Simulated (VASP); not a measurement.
These are PBEsol GGA, VASP's PBE PAW potentials (set 64) (plane waves; VASP) values and carry that method's errors.

VASP ran on this input.

POSCAR:
```
TmN
1
    0.0000000000     2.3793633737     2.3793633737
    2.3793633737     0.0000000000     2.3793633737
    2.3793633737     2.3793633737     0.0000000000
Tm N
1 1
Direct
  0.0000000000   0.0000000000   0.0000000000
  0.5000000000   0.5000000000   0.5000000000
```

### INCAR
```
ALGO = Normal
EDIFF = 1E-7
ENCUT = 520
GGA = PS
ISIF = 2
ISMEAR = -5
LASPH = .True.
LCHARG = .True.
LMAXMIX = 6
LORBIT = 11
LREAL = .False.
LWAVE = .False.
NEDOS = 601
NELM = 100
PREC = Accurate
SYSTEM = TmN
```

**KPOINTS**
```
kpoints
0
G
 11 11 11
0 0 0
```

POTCAR, in this order: Tm_3 N (PBE.64 set). Program: vasp_std.

The resulting files:

OUTCAR:
```
 ion  position               nearest neighbor table
   1  0.000  0.000  0.000-   2 2.38   2 2.38   2 2.38   2 2.38   2 2.38   2 2.38
   2  0.500  0.500  0.500-   1 2.38   1 2.38   1 2.38   1 2.38   1 2.38   1 2.38
  LATTYP: Found a face centered cubic cell.
 ALAT       =     4.7587267474
 Subroutine PRICEL returns:
 Original cell was already a primitive cell.
 Subroutine GETGRP returns: Found 48 space group operations
The static configuration has the point symmetry O_h .
The dynamic configuration has the point symmetry O_h .
 Subroutine INISYM returns: Found 48 space group operations
 Subroutine IBZKPT returns following result:
 Found     56 irreducible k-points:

 Following reciprocal coordinates:
            Coordinates               Weight
  0.000000  0.000000  0.000000      1.000000
  0.090909  0.000000  0.000000      8.000000
  0.181818  0.000000  0.000000      8.000000
  0.272727  0.000000  0.000000      8.000000
  0.363636  0.000000  0.000000      8.000000
  0.454545  0.000000  0.000000      8.000000
  0.090909  0.090909  0.000000      6.000000
  0.181818  0.090909  0.000000     24.000000
  0.272727  0.090909  0.000000     24.000000
...
```

### OSZICAR
```
       N       E                     dE             d eps       ncg     rms          rms(c)
DAV:   1     0.669210817751E+02    0.66921E+02   -0.69798E+03  1288   0.129E+03
DAV:   2    -0.112978103331E+02   -0.78219E+02   -0.74527E+02  1463   0.315E+02
DAV:   3    -0.192172295816E+02   -0.79194E+01   -0.76301E+01  1959   0.741E+01
DAV:   4    -0.194145663335E+02   -0.19734E+00   -0.19677E+00  1895   0.981E+00
DAV:   5    -0.194159986954E+02   -0.14324E-02   -0.14318E-02  1702   0.781E-01    0.290E+01
DAV:   6    -0.175302718259E+02    0.18857E+01   -0.14139E+01  1972   0.256E+01    0.248E+01
DAV:   7    -0.174405397131E+02    0.89732E-01   -0.67849E-01  1858   0.633E+00    0.155E+01
DAV:   8    -0.174412315338E+02   -0.69182E-03   -0.61054E-02  1784   0.283E+00    0.208E+00
DAV:   9    -0.174394562160E+02    0.17753E-02   -0.72877E-03  1526   0.641E-01    0.258E-01
DAV:  10    -0.174394773693E+02   -0.21153E-04   -0.39905E-04  1920   0.266E-01    0.849E-02
DAV:  11    -0.174394760429E+02    0.13264E-05   -0.34037E-05  1933   0.502E-02    0.152E-02
DAV:  12    -0.174394753806E+02    0.66228E-06   -0.25528E-06  1905   0.136E-02    0.375E-03
DAV:  13    -0.174394752705E+02    0.11016E-06   -0.32201E-07  1231   0.383E-03    0.568E-04
DAV:  14    -0.174394753122E+02   -0.41762E-07   -0.21019E-08   748   0.180E-03
   1 F= -.17439475E+02 E0= -.17439475E+02  d E =0.000000E+00
```

### OUTCAR
```
------------------------ aborting loop because EDIFF is reached ----------------------------------------
  FORCE on cell =-STRESS in cart. coord.  units (eV):
  Direction    XX          YY          ZZ          XY          YZ          ZX
  --------------------------------------------------------------------------------------
  Total       -0.0084319     -0.0084319     -0.0084319      0.0000000      0.0000000      0.0000000
  in kB       -0.5014426     -0.5014426     -0.5014426      0.0000000      0.0000000      0.0000000
  external PRESSURE =      -0.5014426 kB  Pullay stress =       0.0000000 kB
  volume of cell :       26.94
      direct lattice vectors                 reciprocal lattice vectors
     0.000000000  2.379363374  2.379363374    -0.210140244  0.210140244  0.210140244
     2.379363374  0.000000000  2.379363374     0.210140244 -0.210140244  0.210140244
     2.379363374  2.379363374  0.000000000     0.210140244  0.210140244 -0.210140244
 POSITION                                       TOTAL-FORCE (eV/Angst)
 -----------------------------------------------------------------------------------
      0.00000      0.00000      0.00000        -0.000000      0.000000     -0.000000
      2.37936      2.37936      2.37936         0.000000     -0.000000      0.000000
 -----------------------------------------------------------------------------------
    total drift:                                0.000000      0.000000      0.000000
  FREE ENERGIE OF THE ION-ELECTRON SYSTEM (eV)
  ---------------------------------------------------
  free  energy   TOTEN  =       -17.4394753122 eV

  energy  without entropy=      -17.4394753122  energy(sigma->0) =      -17.43947531

 total charge

# of ion       s       p       d       tot
------------------------------------------
    1        0.458   7.246   1.457   9.162
    2        1.236   2.433   0.000   3.669
--------------------------------------------------
tot          1.695   9.679   1.457  12.831
```
(Selected blocks of OUTCAR.)

OUTCAR:
```
 val. band max:        3.8975955078   @ k =   0.0000   0.0000   0.0000

 cond. band min:       3.9258544037   @ k =   0.4545   0.4545   0.0000


 Fermi energy:         3.9017119127

 k-point     1 :       0.0000    0.0000    0.0000
  band No.  band energies     occupation
      1     -19.0532      2.00000
      2     -19.0532      2.00000
      3     -19.0532      2.00000
      4      -9.6566      2.00000
      5       3.8976      2.00000
      6       3.8976      2.00000
      7       3.8976      2.00000
      8       7.2544      0.00000
      9       7.2544      0.00000
     10       7.2544      0.00000
     11       7.8607      0.00000

 k-point     2 :       0.0909    0.0000    0.0000
  band No.  band energies     occupation
      1     -19.1546      2.00000
      2     -19.0605      2.00000
      3     -19.0605      2.00000
      4      -9.4822      2.00000
      5       3.2508      2.00000
      6       3.5712      2.00000
      7       3.5712      2.00000
      8       7.3095      0.00000
      9       7.4933      0.00000
     10       7.4933      0.00000
     11       8.4502      0.00000

 k-point     3 :       0.1818    0.0000    0.0000
  band No.  band energies     occupation
      1     -19.4131      2.00000
      2     -19.0800      2.00000
      3     -19.0800      2.00000
      4      -9.0171      2.00000
      5       1.9831      2.00000
      6       2.8794      2.00000
      7       2.8794      2.00000
      8       7.4675      0.00000
      9       8.1358      0.00000
     10       8.1358      0.00000
     11       9.6927      0.00000

 k-point     4 :       0.2727    0.0000    0.0000
  band No.  band energies     occupation
      1     -19.7264      2.00000
      2     -19.1052      2.00000
      3     -19.1052      2.00000
      4      -8.4021      2.00000
      5       0.7082      2.00000
      6       2.1881      2.00000
      7       2.1882      2.00000
      8       7.9238      0.00000
      9       9.0819      0.00000
...
```

The 4f electrons are frozen in the core of the lanthanide potential, so 4f levels, which can set the real gap, and their magnetism are missing. The band edges are those of the k-mesh, which misses the X point (0.5, 0.5, 0). The lowest conduction state found lies right beside X, so the gap of about 0.03 eV isn't resolved, and the bands may overlap at this level.

The structure comes from a measured TmN entry (Fm-3m) of the Crystallography Open Database, whose conditions weren't checked. It was relaxed first.
